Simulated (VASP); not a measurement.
# SrCeTe3 (perovskite type (invented)) in VASP: a series of runs, part 2 of 2

VASP 6.6.1.

**3. Single point, PBEsol (strain hydro of +0.005)**

INCAR

```
SYSTEM = SrCeTe3
ALGO     = Normal         ! electronic algorithm
EDIFF    = 1E-7           ! SCF threshold, eV
ENCUT    = 520            ! plane-wave cutoff, eV
GGA      = PS             ! functional
ISIF     = 2              ! what is computed and relaxed
ISMEAR   = 0              ! smearing method
LASPH    = .True.         ! aspherical terms in the spheres
LCHARG   = .False.        ! write CHGCAR
LREAL    = .False.        ! projectors in reciprocal space
LWAVE    = .False.        ! write WAVECAR
NBANDS   = 28             ! bands
NELM     = 100            ! most SCF steps
PREC     = Accurate       ! precision mode
SIGMA    = 0.01           ! smearing width, eV
```

KPOINTS

```
k-points
0
Gamma
  6 6 6
  0 0 0
```

POSCAR

```
SrCeTe3
1.0
    5.8809295099      0.0000000000      0.0000000000
    0.0000000000      5.8809295099      0.0000000000
    0.0000000000      0.0000000000      5.8809295099
Sr Ce Te
1 1 3
Direct
    0.0000000000      0.0000000000      0.0000000000
    0.5000000000      0.5000000000      0.5000000000
    0.5000000000      0.5000000000      0.0000000000
    0.5000000000      0.0000000000      0.5000000000
    0.0000000000      0.5000000000      0.5000000000
```

Potentials or basis: VASP PAW PBE potentials, release 64 (Sr_sv, Ce, Te).

The run is started by

```
> cat potpaw_PBE.64/Sr_sv/POTCAR potpaw_PBE.64/Ce/POTCAR potpaw_PBE.64/Te/POTCAR > POTCAR
> mpirun -np 1 vasp_std > vasp.out
```

OUTCAR:

```text
SYSTEM = SrCeTe3
   EDIFF = 1E-7
   ENCUT = 520
   GGA = PS
   ISIF = 2
   ISMEAR = 0
   LASPH = .True.
   LREAL = .False.
   NELM = 100
   PREC = Accurate

 ion  position               nearest neighbor table
   1  0.000  0.000  0.000-   3 4.16   4 4.16   5 4.16   4 4.16   5 4.16   3 4.16   5 4.16   5 4.16
                             3 4.16   4 4.16   4 4.16   3 4.16
   2  0.500  0.500  0.500-   3 2.94   4 2.94   5 2.94   3 2.94   4 2.94   5 2.94
   3  0.500  0.500  0.000-   2 2.94   2 2.94   1 4.16   1 4.16   1 4.16   1 4.16
   4  0.500  0.000  0.500-   2 2.94   2 2.94   1 4.16   1 4.16   1 4.16   1 4.16
   5  0.000  0.500  0.500-   2 2.94   2 2.94   1 4.16   1 4.16   1 4.16   1 4.16

  LATTYP: Found a simple cubic cell.
 ALAT       =     5.8809295099

  Lattice vectors:

 A1 = (   5.8809295099,   0.0000000000,   0.0000000000)
 A2 = (   0.0000000000,   5.8809295099,   0.0000000000)
 A3 = (   0.0000000000,   0.0000000000,   5.8809295099)

Analysis of symmetry for initial positions (statically):
=====================================================================
 Subroutine PRICEL returns:
 Original cell was already a primitive cell.

 Routine SETGRP: Setting up the symmetry group for a
 simple cubic supercell.

 Subroutine GETGRP returns: Found 48 space group operations
 (whereof 48 operations were pure point group operations)
 out of a pool of 48 trial point group operations.

The static configuration has the point symmetry O_h .

Analysis of symmetry for dynamics (positions and initial velocities):
=====================================================================
 Subroutine PRICEL returns:
 Original cell was already a primitive cell.

 Routine SETGRP: Setting up the symmetry group for a
 simple cubic supercell.

 Subroutine GETGRP returns: Found 48 space group operations
 (whereof 48 operations were pure point group operations)
 out of a pool of 48 trial point group operations.

The dynamic configuration has the point symmetry O_h .

 Subroutine INISYM returns: Found 48 space group operations
 (whereof 48 operations are pure point group operations),
 and found     1 'primitive' translations

----------------------------------------------------------------------------------------

                                     Primitive cell

  volume of cell :     203.3939

  direct lattice vectors                    reciprocal lattice vectors
     5.880929510  0.000000000  0.000000000     0.170041147  0.000000000  0.000000000
     0.000000000  5.880929510  0.000000000     0.000000000  0.170041147  0.000000000
     0.000000000  0.000000000  5.880929510     0.000000000  0.000000000  0.170041147

  length of vectors
     5.880929510  5.880929510  5.880929510     0.170041147  0.170041147  0.170041147

  position of ions in fractional coordinates (direct lattice)
     0.000000000  0.000000000  0.000000000
     0.500000000  0.500000000  0.500000000
     0.500000000  0.500000000  0.000000000
     0.500000000  0.000000000  0.500000000
     0.000000000  0.500000000  0.500000000

  ion indices of the primitive-cell ions
   primitive index   ion index
                 1           1
                 2           2
                 3           3
                 4           4
                 5           5

[... 23 lines left out ...]

 Found     20 irreducible k-points:

 Following reciprocal coordinates:
            Coordinates               Weight
  0.000000  0.000000  0.000000      1.000000
  0.166667  0.000000  0.000000      6.000000
  0.333333  0.000000  0.000000      6.000000
  0.500000  0.000000  0.000000      3.000000
  0.166667  0.166667  0.000000     12.000000
  0.333333  0.166667  0.000000     24.000000
[... 12 lines left out ...]
  0.500000  0.500000  0.333333      6.000000
  0.500000  0.500000  0.500000      1.000000
   k-points           NKPTS =     20   k-points in BZ     NKDIM =     20   number of bands    NBANDS=     28
   number of dos      NEDOS =    301   number of ions     NIONS =      5
   total plane-waves  NPLWV = 110592
   dimension x,y,z NGX =    48 NGY =   48 NGZ =   48
   dimension x,y,z NGXF=    96 NGYF=   96 NGZF=   96
   ions per type =               1   1   3
   NGX,Y,Z   is equivalent  to a cutoff of  13.57, 13.57, 13.57 a.u.
   NGXF,Y,Z  is equivalent  to a cutoff of  27.14, 27.14, 27.14 a.u.
 SYSTEM =  SrCeTe3
   PREC   = accura    normal or accurate (medium, high low for compatibility)
   ISTART =      0    job   : 0-new  1-cont  2-samecut
   ICHARG =      2    charge: 1-file 2-atom 10-const
   ISPIN  =      1    spin polarized calculation?
   LNONCOLLINEAR =      F non collinear calculations
   LSORBIT =      F    spin-orbit coupling
   LASPH  =      T    aspherical Exc in radial PAW
   ENCUT  =  520.0 eV  38.22 Ry    6.18 a.u.  10.93 10.93 10.93*2*pi/ulx,y,z
   NELM   =    100;   NELMIN=  2; NELMDL= -5     # of ELM steps
   EDIFF  = 0.1E-06   stopping-criterion for ELM
   LREAL  =      F    real-space projection
   EDIFFG = 0.1E-05   stopping-criterion for IOM
   NSW    =      0    number of steps for IOM
   IBRION =     -1    ionic relax: 0-MD 1-quasi-New 2-CG
   NFREE  =      0    steps in history (QN), initial steepest desc. (CG)
   ISIF   =      2    stress and relaxation
   ISYM   =      2    0-nonsym 1-usesym 2-fastsym
   POTIM  = 0.5000    time-step for ionic-motion
   TEBEG  =    0.0;   TEEND  =   0.0 temperature during run
   PSTRESS=    0.0 pullay stress
   NELECT =      40.0000    total number of electrons
   NUPDOWN=      -1.0000    fix difference up-down
   EMIN   =  10.00;   EMAX   =-10.00  energy-range for DOS
   EFERMI =   0.00;   METHOD = LEGACY
   ISMEAR =     0;   SIGMA  =   0.01  broadening in eV -4-tet -1-fermi 0-gaus
   EFERMI_NEDOS =   21; number of points for ismear=-14 and -15
   IALGO  =     38    algorithm
   IMIX   =      4    mixing-type and parameters
     AMIX     =   0.40;   BMIX     =  1.00
     AMIX_MAG =   1.60;   BMIX_MAG =  1.00
  volume/ion in A,a.u.               =      40.68       274.51
  Fermi-wavevector in a.u.,A,eV,Ry     =   0.952026  1.799068 12.331691  0.906354
  Thomas-Fermi vector in A             =   2.080551
   LORBIT       =      0    0 simple, 1 ext, 2 COOP (PROOUT), +10 PAW based schemes
   GGA     = PS    functional components
   LHFCALC =     F    Hartree Fock is set to
   AEXX    =    0.0000 exact exchange contribution
   IVDW    =     0    specifies the selected vdW correction
   LEPSILON=     F    determine dielectric tensor
   LRPA    =     F    only Hartree local field effects (RPA)
 non-spin polarized calculation
 Gauss-broadening in eV      SIGMA  =   0.01
  energy-cutoff  :      520.00
  volume of cell :      203.39
 maximum number of plane-waves:      5522
 NGX is ok and might be reduce to    48
   NGX = 21   NGY = 21   NGZ = 21

 number of electron      40.0000000 magnetization

 Free energy of the ion-electron system (eV)
  ---------------------------------------------------
  ext. energy  EPLUGINS =         0.00000000
  ---------------------------------------------------
  free energy    TOTEN  =       -23.97406605 eV

  energy without entropy =      -23.97406605  energy(sigma->0) =      -23.97406605

 E-fermi :   4.0190     XC(G=0):  -8.4461

 val. band max:        3.9570235967   @ k =   0.5000   0.5000   0.5000
 cond. band min:       4.0828798397   @ k =   0.5000   0.5000   0.5000
 fundamental gap:      0.1258562430
 Fermi energy:         4.0190041238

 k-point     1 :       0.0000    0.0000    0.0000
  band No.  band energies     occupation
      1     -33.4975      2.00000
      2     -30.6403      2.00000
      3     -15.3901      2.00000
      4     -15.3901      2.00000
      5     -15.3901      2.00000
      6     -13.5910      2.00000
[... 609 lines left out ...]
     27       4.2478      0.00000
     28       4.7818      0.00000

------------------------ aborting loop because EDIFF is reached ----------------------------------------

  FORCE on cell =-STRESS in cart. coord.  units (eV):
  Direction    XX          YY          ZZ          XY          YZ          ZX
  --------------------------------------------------------------------------------------
  -------------------------------------------------------------------------------------
  Total       -0.7465978     -0.7465978     -0.7465978     -0.0000000      0.0000000     -0.0000000
  in kB       -5.8811106     -5.8811106     -5.8811106     -0.0000000      0.0000000     -0.0000000
  external PRESSURE =      -5.8811106 kB  Pullay stress =       0.0000000 kB

 VOLUME and BASIS-vectors are now :
 -----------------------------------------------------------------------------
  energy-cutoff  :      520.00
  volume of cell :      203.39
      direct lattice vectors                 reciprocal lattice vectors
     5.880929510  0.000000000  0.000000000     0.170041147  0.000000000  0.000000000
     0.000000000  5.880929510  0.000000000     0.000000000  0.170041147  0.000000000
     0.000000000  0.000000000  5.880929510     0.000000000  0.000000000  0.170041147

 POSITION                                       TOTAL-FORCE (eV/Angst)
 -----------------------------------------------------------------------------------
      0.00000      0.00000      0.00000         0.000000      0.000000      0.000000
      2.94046      2.94046      2.94046         0.000000      0.000000      0.000000
      2.94046      2.94046      0.00000         0.000000      0.000000      0.000000
      2.94046      0.00000      2.94046         0.000000      0.000000      0.000000
      0.00000      2.94046      2.94046         0.000000      0.000000      0.000000
 -----------------------------------------------------------------------------------
    total drift:                                0.000000     -0.000000     -0.000000

  FREE ENERGIE OF THE ION-ELECTRON SYSTEM (eV)
  ---------------------------------------------------
  free  energy   TOTEN  =       -23.9740660550 eV

  energy  without entropy=      -23.9740660550  energy(sigma->0) =      -23.97406605
```

It took 5.8 min on 1 thread of Intel Xeon Platinum 8175M at 2.50GHz (Skylake/Cascade Lake), shared host; peak memory 0.4 GiB.

Results:

* Free energy: -23.9741 eV
* Pressure: -0.6 GPa
* Band gap on the k mesh: 0.13 eV

Caveat: the cell differs from its parent crystal (strain hydro of +0.005); the PAW data sets were made with another functional, which shifts forces and pressure a little; spin-orbit coupling is left out, which moves the levels of the heavy elements; semilocal functionals describe open f shells poorly, which spoils levels, moments and volumes. Spin polarisation is off, so any magnetic state and its effect on volume and gap are missing.

**4. Single point, PBEsol (strain zz of -0.005)**

INCAR

```
SYSTEM = SrCeTe3
PREC = Accurate ; ENCUT = 520
EDIFF = 1E-6 ; ISMEAR = 0
SIGMA = 0.01 ; LREAL = .FALSE.
LASPH = .TRUE. ; NELM = 100
ALGO = Normal ; ISIF = 2
LWAVE = .FALSE. ; LCHARG = .FALSE.
GGA = PS ; NBANDS = 28
```

KPOINTS

```
Automatic mesh
0
G
  6 6 6
  0 0 0
```

Edit POSCAR of step 3 so:

```diff
@@ -2,5 +2,5 @@
 1.0
-    5.8809295099      0.0000000000      0.0000000000
-    0.0000000000      5.8809295099      0.0000000000
-    0.0000000000      0.0000000000      5.8809295099
+    5.8516711542      0.0000000000      0.0000000000
+    0.0000000000      5.8516711542      0.0000000000
+    0.0000000000      0.0000000000      5.8224127984
 Sr Ce Te
```

The run is started by

```
> cat potpaw_PBE.64/Sr_sv/POTCAR potpaw_PBE.64/Ce/POTCAR potpaw_PBE.64/Te/POTCAR > POTCAR
> mpirun -np 1 vasp_std > vasp.out
```

Wall time 9.5 min (1 thread of Intel Xeon Platinum 8175M at 2.50GHz (Skylake/Cascade Lake), shared host); peak memory 0.49 GiB.

Results (log left out):

* Free energy: -23.9775 eV
* Pressure: 0.2 GPa
* Band gap on the k mesh: 0.12 eV

Stress tensor (GPa, compression positive):
```
0.07 0.00 0.00
0.00 0.07 0.00
0.00 0.00 0.43
```

Levels at points of the mesh, in eV from the valence-band top:
| k point | band 17 | band 18 | band 19 | band 20 | band 21 | band 22 | band 23 | band 24 |
| --- | --- | --- | --- | --- | --- | --- | --- | --- |
| (0.00, 0.00, 0.00) | -1.37 | -0.82 | -0.82 | -0.81 | 0.31 | 0.57 | 0.62 | 0.62 |
| (0.50, 0.00, 0.00) | -2.21 | -1.89 | -0.90 | -0.89 | 0.29 | 0.34 | 0.34 | 0.52 |
| (0.50, 0.50, 0.00) | -2.05 | -2.05 | -1.22 | -0.14 | 0.29 | 0.31 | 0.31 | 0.31 |
| (0.00, 0.00, 0.50) | -2.22 | -1.90 | -0.91 | -0.91 | 0.29 | 0.34 | 0.34 | 0.52 |
| (0.50, 0.00, 0.50) | -2.05 | -2.05 | -1.25 | -0.11 | 0.29 | 0.31 | 0.31 | 0.31 |
| (0.50, 0.50, 0.50) | -2.96 | -0.02 | 0.00 | 0.00 | 0.12 | 0.30 | 0.30 | 0.30 |

Caveat: the cell differs from its parent crystal (strain zz of -0.005); the PAW data sets were made with another functional, which shifts forces and pressure a little; spin-orbit coupling is left out, which moves the levels of the heavy elements; semilocal functionals describe open f shells poorly, which spoils levels, moments and volumes.

**5. Overview**

```tsv
cell	gap on the mesh (eV)	pressure (GPa)
a = 5.852 Å, 5 atoms	0.13	0.0
a = 5.881 Å, 5 atoms	0.13	-0.6
a = 5.852, b = 5.852, c = 5.822 Å, 5 atoms	0.12	0.2
```

Alike in all rows: task single point; level PBEsol; potentials or basis VASP PAW PBE potentials, release 64 (Sr_sv, Ce, Te); no spin polarisation; k mesh 6 × 6 × 6; cutoff (eV) 520; smearing gaussian 0.01 eV.

Caveats: the PAW data sets were made with another functional, which shifts forces and pressure a little; spin-orbit coupling is left out, which moves the levels of the heavy elements; semilocal functionals describe open f shells poorly, which spoils levels, moments and volumes.

Absolute energies hang on the potentials; compare differences alone.
